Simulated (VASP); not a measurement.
Output of a VASP run:

**OUTCAR**
```
 ion  position               nearest neighbor table
   1  0.000  0.000  0.000-   2 3.39   2 3.39   2 3.39   2 3.39   2 3.39   2 3.39   2 3.39   2 3.39
  LATTYP: Found a simple cubic cell.
 ALAT       =     3.9104678260
 Subroutine PRICEL returns:
 Original cell was already a primitive cell.
 Subroutine GETGRP returns: Found 48 space group operations
The static configuration has the point symmetry O_h .
The dynamic configuration has the point symmetry O_h .
The overall configuration has the point symmetry O_h .
 Subroutine INISYM returns: Found 48 space group operations
 Subroutine IBZKPT returns following result:
 Found     20 irreducible k-points:

 Following reciprocal coordinates:
            Coordinates               Weight
  0.000000  0.000000  0.000000      1.000000
  0.166667  0.000000  0.000000      6.000000
  0.333333  0.000000  0.000000      6.000000
  0.500000  0.000000  0.000000      3.000000
  0.166667  0.166667  0.000000     12.000000
  0.333333  0.166667  0.000000     24.000000
  0.500000  0.166667  0.000000     12.000000
  0.333333  0.333333  0.000000     12.000000
  0.500000  0.333333  0.000000     12.000000
  0.500000  0.500000  0.000000      3.000000
  0.166667  0.166667  0.166667      8.000000
  0.333333  0.166667  0.166667     24.000000
  0.500000  0.166667  0.166667     12.000000
  0.333333  0.333333  0.166667     24.000000
  0.500000  0.333333  0.166667     24.000000
  0.500000  0.500000  0.166667      6.000000
  0.333333  0.333333  0.333333      8.000000
  0.500000  0.333333  0.333333     12.000000
  0.500000  0.500000  0.333333      6.000000
  0.500000  0.500000  0.500000      1.000000
   k-points           NKPTS =     20   k-points in BZ     NKDIM =     20   number of bands    NBANDS=     28
   number of dos      NEDOS =    301   number of ions     NIONS =      2
   total plane-waves  NPLWV =  21952
   dimension x,y,z NGX =    28 NGY =   28 NGZ =   28
   dimension x,y,z NGXF=    56 NGYF=   56 NGZF=   56
   ions per type =               1   1
   PREC   = accura    normal or accurate (medium, high low for compatibility)
   ISTART =      0    job   : 0-new  1-cont  2-samecut
   ICHARG =      2    charge: 1-file 2-atom 10-const
   ISPIN  =      1    spin polarized calculation?
   LNONCOLLINEAR =      T non collinear calculations
   LSORBIT =      T    spin-orbit coupling
   INIWAV =      1    electr: 0-lowe 1-rand  2-diag
   ENCUT  =  400.0 eV  29.40 Ry    5.42 a.u.   6.38  6.38  6.38*2*pi/ulx,y,z
   NELM   =    100;   NELMIN=  2; NELMDL= -5     # of ELM steps
   EDIFF  = 0.1E-05   stopping-criterion for ELM
   LREAL  =      F    real-space projection
   NLSPLINE    = F    spline interpolate recip. space projectors
   LMAXMIX     =    4 max onsite mixed and CHGCAR
   VOSKOWN=      0    Vosko Wilk Nusair interpolation
   EDIFFG = 0.1E-04   stopping-criterion for IOM
   NSW    =      0    number of steps for IOM
   NBLOCK =      1;   KBLOCK =      1    inner block; outer block
   IBRION =     -1    ionic relax: 0-MD 1-quasi-New 2-CG
   NFREE  =      0    steps in history (QN), initial steepest desc. (CG)
   ISIF   =      2    stress and relaxation
   ISYM   =      2    0-nonsym 1-usesym 2-fastsym
   TEIN   =    0.0    initial temperature
   TEBEG  =    0.0;   TEEND  =   0.0 temperature during run
   SMASS  =  -3.00    Nose mass-parameter (am)
   PSTRESS=    0.0 pullay stress
   NELECT =      20.0000    total number of electrons
   EFERMI =   0.00;   METHOD = LEGACY
   ISMEAR =     0;   SIGMA  =   0.05  broadening in eV -4-tet -1-fermi 0-gaus
   IALGO  =     38    algorithm
   LDIAG  =      T    sub-space diagonalisation (order eigenvalues)
   IMIX   =      4    mixing-type and parameters
     AMIX     =   0.40;   BMIX     =  1.00
     AMIX_MAG =   1.60;   BMIX_MAG =  1.00
     AMIN     =   0.10
   GGA     = PS    functional components
   VOSKOWN =     0    Vosko Wilk Nusair interpolation
   LHFCALC =     F    Hartree Fock is set to
   LHFONE  =     F    Hartree Fock one center treatment
...
```

**OSZICAR**
```
       N       E                     dE             d eps       ncg     rms          rms(c)
DAV:   1     0.975572910868E+02    0.97557E+02   -0.84928E+03  1160   0.102E+03
DAV:   2    -0.123377328117E+01   -0.98791E+02   -0.95772E+02  1320   0.241E+02
DAV:   3    -0.640162294341E+01   -0.51678E+01   -0.51392E+01  1264   0.479E+01
DAV:   4    -0.644587313694E+01   -0.44250E-01   -0.44232E-01  1220   0.512E+00
DAV:   5    -0.644629571726E+01   -0.42258E-03   -0.42257E-03  1220   0.528E-01    0.385E+00
DAV:   6    -0.626571785173E+01    0.18058E+00   -0.27049E-01  1208   0.354E+00    0.239E+00
DAV:   7    -0.625053428140E+01    0.15184E-01   -0.91011E-02  1172   0.163E+00    0.149E+00
DAV:   8    -0.625016843017E+01    0.36585E-03   -0.59892E-03  1220   0.447E-01    0.639E-01
DAV:   9    -0.624990738681E+01    0.26104E-03   -0.25027E-03  1160   0.432E-01    0.742E-02
DAV:  10    -0.624988765738E+01    0.19729E-04   -0.21874E-04  1228   0.112E-01    0.428E-02
DAV:  11    -0.624991303244E+01   -0.25375E-04   -0.42229E-05  1148   0.395E-02    0.153E-02
DAV:  12    -0.624991421679E+01   -0.11844E-05   -0.15087E-06  1032   0.935E-03    0.517E-03
DAV:  13    -0.624991435658E+01   -0.13979E-06   -0.98232E-07   804   0.604E-03
   1 F= -.62499144E+01 E0= -.62499144E+01  d E =-.207441E-11  mag=    -0.0000    -0.0000    -0.0000
       N       E                     dE             ncg
       N       E                     dE             ncg
       N       E                     dE             ncg
```

OUTCAR:
```
------------------------ aborting loop because EDIFF is reached ----------------------------------------
  FORCE on cell =-STRESS in cart. coord.  units (eV):
  Direction    XX          YY          ZZ          XY          YZ          ZX
  --------------------------------------------------------------------------------------
  Total       -0.0453907     -0.0453907     -0.0453907      0.0000000     -0.0000000     -0.0000000
  in kB       -1.2161618     -1.2161618     -1.2161618      0.0000000     -0.0000000     -0.0000000
  external PRESSURE =      -1.2161618 kB  Pullay stress =       0.0000000 kB
  volume of cell :       59.80
      direct lattice vectors                 reciprocal lattice vectors
     3.910467826  0.000000000  0.000000000     0.255723879  0.000000000  0.000000000
     0.000000000  3.910467826  0.000000000     0.000000000  0.255723879  0.000000000
     0.000000000  0.000000000  3.910467826     0.000000000  0.000000000  0.255723879
  FREE ENERGIE OF THE ION-ELECTRON SYSTEM (eV)
  ---------------------------------------------------
  free  energy   TOTEN  =        -6.2499143566 eV

  energy  without entropy=       -6.2499143566  energy(sigma->0) =       -6.24991436

 Ion:    1  E_soc:     -0.3855628

 Ion:    2  E_soc:     -0.0610056
```
(Selected blocks of OUTCAR.)

**POSCAR**
```
TlBr
1
    3.9104678260    -0.0000000000    -0.0000000000
   -0.0000000000     3.9104678260    -0.0000000000
    0.0000000000    -0.0000000000     3.9104678260
Tl Br
1 1
Direct
  0.0000000000   0.0000000000   0.0000000000
  0.5000000000   0.5000000000   0.5000000000
```

Problem. Write an INCAR and KPOINTS that could have produced this output.

Solution. This is not unique; one that fits is the input of the run itself, PBEsol GGA with spin-orbit coupling, plane waves, VASP's PBE PAW potentials (set 64).

**KPOINTS**
```
Automatic mesh
0
Gamma
6 6 6
0 0 0
```

### INCAR
```
# general
SYSTEM    =TlBr
PREC      =Accurate
ENCUT     =400
LREAL     =.FALSE.
LASPH     =.TRUE.

# electronic loop
EDIFF     =1E-6
NELM      =100
ALGO      =Normal
LMAXMIX   =4

# smearing
ISMEAR    =0
SIGMA     =0.05

# functional
GGA       =PS
GGA_COMPAT=.FALSE.

# spin
MAGMOM    =6*0
LSORBIT   =.TRUE.

# output
LWAVE     =.FALSE.
LCHARG    =.FALSE.
```

File KPOINTS_OPT:
```
k-points along high-symmetry lines
8
Line-mode
Reciprocal
  0.000000   0.000000   0.000000 ! GAMMA
  0.000000   0.500000   0.000000 ! X

  0.000000   0.500000   0.000000 ! X
  0.500000   0.500000   0.000000 ! M

  0.500000   0.500000   0.000000 ! M
  0.000000   0.000000   0.000000 ! GAMMA

  0.000000   0.000000   0.000000 ! GAMMA
  0.500000   0.500000   0.500000 ! R

  0.500000   0.500000   0.500000 ! R
  0.000000   0.500000   0.000000 ! X

  0.500000   0.500000   0.500000 ! R
  0.500000   0.500000   0.000000 ! M
```

POTCAR, in this order: Tl_d Br (PBE.64 set). Program: vasp_ncl.

The compound is TlBr in the CsCl type structure. It was relaxed first, which changed the volume by -6 %.
